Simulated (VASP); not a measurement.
These are PBEsol GGA, VASP's PBE PAW potentials (set 64) (plane waves; VASP 6.6.1) values and carry that method's errors. For the first row: Settings: 400 eV cut-off, 10×10×10 Γ-centred mesh, tetrahedra with Blöchl corrections, potentials Sr_sv In_d.

```
system                      energy (eV/atom)
--------------------------  ----------------
SrIn4 (space group I4/mmm)           -3.0618
Sr (fcc)                             -1.8384
In (bct)                             -2.9843
```

The references are the elements' solids at the same level; no temperature or zero-point terms are added.

Q: What is the formation energy per atom of SrIn4?

A: The references average (1×(-1.8384) + 4×(-2.9843))/5 = -2.7551 eV, so the formation energy is -3.0618 − (-2.7551) = -0.307 eV/atom.
